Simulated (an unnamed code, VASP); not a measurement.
# Cross-check of Hf16Pt21O29 (o-HfO2(111) on Pt(111), periodic, layer 11.0 A thick, 3 interface O taken out) between VASP and the unnamed code

Wanted: the spread between two codes on one cell, functional and k mesh. Of the first pair: The structure shown is the start of the unnamed-code relaxation below; VASP solves that cell, so the two are compared at the walk's first step.

Main program and level: unnamed code; plane waves, with VASP 6.6.1 beside it; PBE.

## Step 1: Starting point

The cell holds 66 atoms: 21 Pt, 29 O and 16 Hf. Its edges and angles: a = 7.427 Å, b = 7.427 Å, c = 18.989 Å, α = 90.0°, β = 90.0°, γ = 60.0°. It derives from Pt. O-HfO2(111) slab, 4 repeats (11.0 A between outer planes), strained in the plane by up to 3.7 % to a cell of 48 A^2 of Pt(111) (3 repeats); periodic, two interfaces; starting gap 1.9 A. Of 4 lateral registries the lowest after a short relaxation was kept. Relaxed with the MACE-MP-0b2 potential, the cell's length along the normal too. Then 3 of the 8 O of o-HfO2 next to Pt, drawn at random, were taken out, and the atoms relaxed again. Lattice constants are starting values near those of PBE. The structure's axis is c.

## Step 2: unnamed code: relaxation, PBE

The unnamed code runs on its default PAW (the set named soft_2) files.

The two programs are compared at the cell with which this relaxation starts, whose forces are those of its first step.

Contents of input.yaml:

```yaml
crystal:
  lattice:
    - [7.42719, 0.0, 0.0]
    - [3.71359, 6.43214, 0.0]
    - [0.0, 0.0, 18.98928]
  atoms:
    - { symbol: Pt, position: [0.70041, 0.43362, 0.96809] }
    - { symbol: Pt, position: [0.94763, 0.37913, 0.10312] }
    - { symbol: Pt, position: [0.77486, 0.60182, 0.2377] }
    - { symbol: Pt, position: [0.42369, 0.28316, 0.983] }
    - { symbol: Pt, position: [0.6624, 0.24052, 0.11653] }
    - { symbol: Pt, position: [0.48851, 0.45553, 0.24134] }
    - { symbol: Pt, position: [0.13452, 0.14422, 0.9781] }
    - { symbol: Pt, position: [0.37135, 0.1003, 0.1149] }
    - { symbol: Pt, position: [0.19044, 0.32202, 0.24529] }
    - { symbol: Pt, position: [0.84705, 0.00664, 0.98448] }
    - { symbol: Pt, position: [0.08726, 0.95248, 0.1134] }
    - { symbol: Pt, position: [0.91945, 0.17093, 0.23571] }
    - { symbol: Pt, position: [0.55804, 0.86152, 0.98782] }
    - { symbol: Pt, position: [0.80573, 0.80742, 0.10976] }
    - { symbol: Pt, position: [0.62068, 0.03059, 0.23517] }
    - { symbol: Pt, position: [0.27487, 0.7173, 0.99221] }
    - { symbol: Pt, position: [0.52743, 0.65904, 0.11389] }
    - { symbol: Pt, position: [0.3476, 0.88042, 0.23537] }
    - { symbol: Pt, position: [0.97782, 0.57718, 0.96675] }
    - { symbol: Pt, position: [0.22995, 0.51815, 0.10696] }
    - { symbol: Pt, position: [0.06837, 0.73344, 0.23628] }
    - { symbol: O, position: [0.62831, 0.00742, 0.34712] }
    - { symbol: O, position: [0.95931, 0.12176, 0.34634] }
    - { symbol: O, position: [0.43695, 0.60293, 0.36982] }
    - { symbol: Hf, position: [0.63913, 0.26539, 0.38455] }
    - { symbol: Hf, position: [0.6174, 0.74941, 0.3831] }
    - { symbol: Hf, position: [0.11533, 0.81269, 0.39034] }
    - { symbol: O, position: [0.97152, 0.6315, 0.39249] }
    - { symbol: Hf, position: [0.09837, 0.30404, 0.39459] }
    - { symbol: O, position: [0.28975, 0.97809, 0.42085] }
    - { symbol: O, position: [0.78566, 0.43454, 0.42573] }
    - { symbol: O, position: [0.36602, 0.31331, 0.43187] }
    - { symbol: O, position: [0.85149, 0.01702, 0.45318] }
    - { symbol: O, position: [0.23544, 0.71279, 0.49311] }
    - { symbol: O, position: [0.6237, 0.78946, 0.49094] }
    - { symbol: O, position: [0.09486, 0.29815, 0.50979] }
    - { symbol: Hf, position: [0.3017, 0.9449, 0.53604] }
    - { symbol: Hf, position: [0.2898, 0.43599, 0.53571] }
    - { symbol: Hf, position: [0.77138, 0.49573, 0.54442] }
    - { symbol: O, position: [0.61425, 0.32924, 0.53696] }
    - { symbol: Hf, position: [0.77677, 0.9896, 0.55361] }
    - { symbol: O, position: [0.94315, 0.66852, 0.5779] }
    - { symbol: O, position: [0.44975, 0.10863, 0.58183] }
    - { symbol: O, position: [0.02853, 0.01131, 0.5921] }
    - { symbol: O, position: [0.49714, 0.70106, 0.60506] }
    - { symbol: O, position: [0.88462, 0.39462, 0.64464] }
    - { symbol: O, position: [0.30248, 0.4677, 0.64723] }
    - { symbol: O, position: [0.75575, 0.99706, 0.67261] }
    - { symbol: Hf, position: [0.96751, 0.63729, 0.68699] }
    - { symbol: Hf, position: [0.96844, 0.12569, 0.6984] }
    - { symbol: Hf, position: [0.43377, 0.17943, 0.69329] }
    - { symbol: O, position: [0.28967, 0.00676, 0.6953] }
    - { symbol: Hf, position: [0.44172, 0.66652, 0.70835] }
    - { symbol: O, position: [0.61586, 0.34478, 0.74508] }
    - { symbol: O, position: [0.12525, 0.78394, 0.73239] }
    - { symbol: O, position: [0.70972, 0.68824, 0.74727] }
    - { symbol: O, position: [0.12614, 0.37971, 0.7491] }
    - { symbol: O, position: [0.46733, 0.10289, 0.81315] }
    - { symbol: O, position: [0.98816, 0.14793, 0.81725] }
    - { symbol: O, position: [0.39969, 0.77718, 0.81985] }
    - { symbol: Hf, position: [0.64877, 0.24072, 0.84889] }
    - { symbol: Hf, position: [0.65428, 0.78418, 0.85155] }
    - { symbol: Hf, position: [0.13125, 0.8169, 0.86091] }
    - { symbol: Hf, position: [0.17431, 0.29867, 0.85292] }
    - { symbol: O, position: [0.30473, 0.49158, 0.84258] }
    - { symbol: O, position: [0.83215, 0.91887, 0.82658] }
kpoints:
  mp_grid: { grid: [3, 3, 1] }
hamiltonian:
  xc: pbe
scf:
  occupations: { method: fermi_dirac, width: 0.1 }
output:
  forces: true
relax:
  f_tol: 0.04
  max_steps: 150
  cell: { fix: [a, b, alpha, beta, gamma] }
```

The run is started by

```
$ dft run input.yaml --threads 5 --pin off --max-ram 76800MiB --backend cuda --events-out ev --progress --plain --runs-dir out
```

Numbers of over 12 decimals in the logs are rounded to 6 here.

Log:

```text
Engine: dft, x86_64-unknown-linux-gnu
Pseudopotentials: kind: paw
Pseudopotential: Pt, paw, valence charge 18, recommended cutoff 420 eV (normal), Pt.paw
Pseudopotential: O, paw, valence charge 6, recommended cutoff 420 eV (normal), O.paw
Pseudopotential: Hf, paw, valence charge 26, recommended cutoff 420 eV (normal), Hf.paw
Functional definition: PBE
  parameter kappa = 0.804
  parameter beta = 0.066725
  exchange = pbe_x(kappa = kappa, mu = beta*pi^2/3)
  correlation = pbe_c(beta = beta)
device memory: the entry about to start is reckoned to put 20.6 GiB on a device that reports 71.2 GiB free
GPU FFT provider: cuFFT
GPU libraries: cuBLAS 13.8.2, cuFFT 12.4.0, cuSOLVER 12.3.4
Crystal: 66 atoms, lattice volume = 907.170 Å³
Basis set: ecut = 420 eV, 17811 PW (Γ), exchange–correlation on 100×100×256 points (8 copies of the dense FFT grid, shifted against one another)
Bands: 581, of which v1, the nominal top of the filled ones, is band 484 counted from 1 (483 counted from 0)
Symmetry: 1 space group operations
Space group: P1 (ITA 1), of the structure as read, at distance tolerance 9.7e-5 Å
k-points: 5 of 9 (time reversal used)
Non-local potential: Pt, projectors of the file, l = 0: 3, l = 1: 2, l = 2: 2, l = 3: 1
Non-local potential: O, projectors of the file, l = 0: 2, l = 1: 2, l = 2: 1
Non-local potential: Hf, projectors of the file, l = 0: 3, l = 1: 2, l = 2: 2, l = 3: 3
PAW form: soft (Blöchl's): semilocal exchange-correlation on the pseudo side does not see the compensation charge
PAW one-centre angular grid: Pt, 590 points (default); XC on 64 Gauss nodes
PAW one-centre angular grid: O, 110 points (default); XC on 64 Gauss nodes
PAW one-centre angular grid: Hf, 590 points (default); XC on 64 Gauss nodes
Initial density: superposition of atomic densities (neutral atoms: chi_scale 0, normalization atom), corrected by the library's trained network
Initial wavefunctions: pseudopotential atomic-orbital guess
GPU buffer pool allocated for 320000 grid points (all kernels)
GPU transforms: local potential and band sums: pruned to the plane-wave sphere, on 50×50×125
Functional: x = pbe(κ = 0.804, μ = 0.219515), c = pbe(β = 0.066725)
SCF iter   1: F=—  HF=-531054.402905 eV  |F-HF|=—  |Δ(HF+E_count)|=         —  Δρ=1.00e-2  dr2=1.01e1  ethr=1.77e-3  ⟨swp⟩=5.0  Hψ=9025  notcnv=0  defer=200
preconditioner: auto → LDOS  [metal: Δε(μ)=0.011 eV  Ē_g=14.814 eV  σ=0.100 eV  W_gap=0.03  n_scr=310 (ndim 8)  ℏωp=34.2 eV  f_vac=0.024  D(μ)=26.99/eV (n_scr^D=188)  β→1.0]
SCF iter   2: F=—  HF=-531054.522568 eV  |F-HF|=—  |Δ(HF+E_count)|=   1.20e-1  Δρ=1.30e-2  dr2=5.93e0  ethr=1.04e-3  ⟨swp⟩=2.0  Hψ=3550  notcnv=0  defer=235
SCF iter   3: F=—  HF=-531053.790165 eV  |F-HF|=—  |Δ(HF+E_count)|=   7.32e-1  Δρ=4.71e-3  dr2=6.43e-1  ethr=6.13e-4  ⟨swp⟩=2.0  Hψ=3439  notcnv=0  defer=350
SCF iter   4: F=—  HF=-531053.734686 eV  |F-HF|=—  |Δ(HF+E_count)|=   5.55e-2  Δρ=2.95e-3  dr2=1.82e-1  ethr=6.64e-5  ⟨swp⟩=2.6  Hψ=3647  notcnv=0  defer=344
SCF iter   5: F=—  HF=-531053.706475 eV  |F-HF|=—  |Δ(HF+E_count)|=   2.82e-2  Δρ=8.98e-4  dr2=1.75e-2  ethr=1.88e-5  ⟨swp⟩=2.0  Hψ=3532  notcnv=0  defer=316
SCF iter   6: F=—  HF=-531053.711828 eV  |F-HF|=—  |Δ(HF+E_count)|=   5.35e-3  Δρ=5.75e-4  dr2=4.82e-3  ethr=1.81e-6  ⟨swp⟩=2.0  Hψ=4025  notcnv=0  defer=316
SCF iter   7: F=—  HF=-531053.715249 eV  |F-HF|=—  |Δ(HF+E_count)|=   3.42e-3  Δρ=2.16e-4  dr2=7.96e-4  ethr=4.98e-7  ⟨swp⟩=2.0  Hψ=4032  notcnv=0  defer=316
SCF iter   8: F=—  HF=-531053.704315 eV  |F-HF|=—  |Δ(HF+E_count)|=   1.09e-2  Δρ=1.12e-4  dr2=1.89e-4  ethr=8.23e-8  ⟨swp⟩=2.0  Hψ=3861  notcnv=0  defer=316
SCF iter   9: F=—  HF=-531053.704282 eV  |F-HF|=—  |Δ(HF+E_count)|=   3.21e-5  Δρ=5.25e-5  dr2=3.91e-5  ethr=1.95e-8  ⟨swp⟩=2.0  Hψ=4056  notcnv=0  defer=316
SCF iter  10: F=—  HF=-531053.709366 eV  |F-HF|=—  |Δ(HF+E_count)|=   5.08e-3  Δρ=2.52e-5  dr2=9.14e-6  ethr=4.04e-9  ⟨swp⟩=2.0  Hψ=4532  notcnv=0  defer=316
SCF iter  11: F=—  HF=-531053.709366 eV  |F-HF|=—  |Δ(HF+E_count)|=   4.30e-7  Δρ=1.26e-5  dr2=2.45e-6  ethr=9.44e-10  ⟨swp⟩=2.0  Hψ=4075  notcnv=0  defer=316
SCF iter  12: F=—  HF=-531053.709366 eV  |F-HF|=—  |Δ(HF+E_count)|=   4.07e-8  Δρ=5.74e-6  dr2=4.68e-7  ethr=2.54e-10  ⟨swp⟩=1.6  Hψ=3053  notcnv=0  defer=316
SCF iter  13: F=-531053.709365 eV  HF=-531053.709366 eV  |F-HF|=7.38e-8  |Δ(HF+E_count)|=   3.10e-8  Δρ=2.48e-6  dr2=8.60e-8  ethr=1.03e-11  ⟨swp⟩=2.2  Hψ=9404  notcnv=0
SCF 1 converged in 13 iterations: F = -531053.709365 eV  dr2 = 8.60e-8
  greatest PAW one-centre occupation: 1.000 electrons in one spin orbital (limit 2), on the Pt atom at site 15 (counted from 0), in its partial waves of l = 0
[...]
--- Relaxed structure (10 steps of the walk, 9 accepted, 2 SCFs on fresh bases) ---
  F+E_penalty+E_count = -531054.43321357 eV   max|allowed force component| = 1.984e-2 eV/Å   (the final SCF, on the basis selected at the relaxed cell)
  cell:  # Å, volume = 897.4000 Å³
    - [7.42719, 0, 0]
    - [3.71359, 6.43214, 0]
    - [0, 0, 18.784778]
  atoms:
    - { symbol: Pt, position: [0.706432, 0.403171, 0.973401] }
    - { symbol: Pt, position: [0.955553, 0.345203, 0.106575] }
    - { symbol: Pt, position: [0.781072, 0.580166, 0.239393] }
    - { symbol: Pt, position: [0.421699, 0.253191, 0.986333] }
    - { symbol: Pt, position: [0.665671, 0.210033, 0.112662] }
    - { symbol: Pt, position: [0.493097, 0.434698, 0.236665] }
    - { symbol: Pt, position: [0.138192, 0.107997, 0.977148] }
    - { symbol: Pt, position: [0.379977, 0.063385, 0.113019] }
    - { symbol: Pt, position: [0.204868, 0.302839, 0.245128] }
    - { symbol: Pt, position: [0.847782, -0.023693, 0.990324] }
    - { symbol: Pt, position: [0.097612, 0.919138, 0.111778] }
    - { symbol: Pt, position: [0.932636, 0.155094, 0.232810] }
    - { symbol: Pt, position: [0.560745, 0.829301, 0.988352] }
    - { symbol: Pt, position: [0.813349, 0.773386, 0.111540] }
    - { symbol: Pt, position: [0.633953, 0.00645118, 0.235560] }
    - { symbol: Pt, position: [0.280905, 0.682372, 0.993397] }
    - { symbol: Pt, position: [0.533323, 0.627747, 0.111450] }
    - { symbol: Pt, position: [0.353323, 0.865037, 0.234492] }
    - { symbol: Pt, position: [0.985355, 0.547443, 0.969466] }
    - { symbol: Pt, position: [0.234741, 0.487216, 0.109836] }
    - { symbol: Pt, position: [0.070604, 0.720574, 0.236085] }
    - { symbol: O, position: [0.638472, 0.00996431, 0.345108] }
    - { symbol: O, position: [0.955720, 0.132909, 0.342660] }
    - { symbol: O, position: [0.431727, 0.618153, 0.366223] }
    - { symbol: Hf, position: [0.629116, 0.285015, 0.380404] }
    - { symbol: Hf, position: [0.617297, 0.761126, 0.382938] }
    - { symbol: Hf, position: [0.109649, 0.822608, 0.387290] }
    - { symbol: O, position: [0.975958, 0.636110, 0.394282] }
    - { symbol: Hf, position: [0.096149, 0.314260, 0.390665] }
    - { symbol: O, position: [0.285928, 0.992742, 0.420494] }
    - { symbol: O, position: [0.780739, 0.443520, 0.426680] }
    - { symbol: O, position: [0.369064, 0.320693, 0.431921] }
    - { symbol: O, position: [0.848211, 0.032394, 0.452359] }
    - { symbol: O, position: [0.240727, 0.722633, 0.492926] }
    - { symbol: O, position: [0.626210, 0.807126, 0.492050] }
    - { symbol: O, position: [0.091995, 0.309398, 0.511280] }
    - { symbol: Hf, position: [0.289596, 0.965220, 0.534332] }
    - { symbol: Hf, position: [0.280624, 0.452461, 0.534397] }
    - { symbol: Hf, position: [0.767805, 0.507323, 0.543233] }
    - { symbol: O, position: [0.612891, 0.340422, 0.542883] }
    - { symbol: Hf, position: [0.761857, 1.003325, 0.549742] }
    - { symbol: O, position: [0.944389, 0.679341, 0.575928] }
    - { symbol: O, position: [0.441213, 0.125823, 0.581641] }
    - { symbol: O, position: [0.022398, 0.022566, 0.590356] }
    - { symbol: O, position: [0.497195, 0.719755, 0.605043] }
    - { symbol: O, position: [0.888008, 0.407635, 0.645911] }
    - { symbol: O, position: [0.297838, 0.488368, 0.646309] }
    - { symbol: O, position: [0.751708, 1.006256, 0.672165] }
    - { symbol: Hf, position: [0.962689, 0.653149, 0.686404] }
    - { symbol: Hf, position: [0.954538, 0.138822, 0.697371] }
    - { symbol: Hf, position: [0.425194, 0.198581, 0.694612] }
    - { symbol: O, position: [0.279687, 0.024381, 0.695558] }
    - { symbol: Hf, position: [0.435917, 0.683168, 0.707615] }
    - { symbol: O, position: [0.606345, 0.358022, 0.742190] }
    - { symbol: O, position: [0.119690, 0.797809, 0.734972] }
    - { symbol: O, position: [0.711272, 0.697638, 0.747389] }
    - { symbol: O, position: [0.134996, 0.402512, 0.750564] }
    - { symbol: O, position: [0.466433, 0.111581, 0.813097] }
    - { symbol: O, position: [0.967304, 0.188881, 0.813241] }
    - { symbol: O, position: [0.400932, 0.785786, 0.818395] }
    - { symbol: Hf, position: [0.648989, 0.258430, 0.848717] }
    - { symbol: Hf, position: [0.647456, 0.806230, 0.851371] }
    - { symbol: Hf, position: [0.145720, 0.803735, 0.860145] }
    - { symbol: Hf, position: [0.166105, 0.299492, 0.853139] }
    - { symbol: O, position: [0.314442, 0.489825, 0.850963] }
    - { symbol: O, position: [0.834293, 0.933633, 0.837271] }
```

The job ended after 41 s (1 × NVIDIA H100 80GB HBM3 with 5 threads of AMD EPYC 7R13 (Zen 3), shared host; peak memory 1.4 GiB).

The column dr2 measures how far the density is from self-consistency, as an energy; F and HF (Harris–Foulkes) agree once it is small.

(Part 1 of 2 ends here.)

[Lines on the potential files, build, host, timing and source positions are cut from VASP's logs without a mark.]

[Logs are printed without paths, hosts, clocks, repeated set-up lines and the standing remarks that a program may print on its own settings, such as how far it seeks lower states.]

[Hosts, paths, dates, database ids (printed as entryN), source tags and the programs' standing remarks are cut or masked in the printed files.]

[VASP runs that did not converge can be left out without a line of their own.]
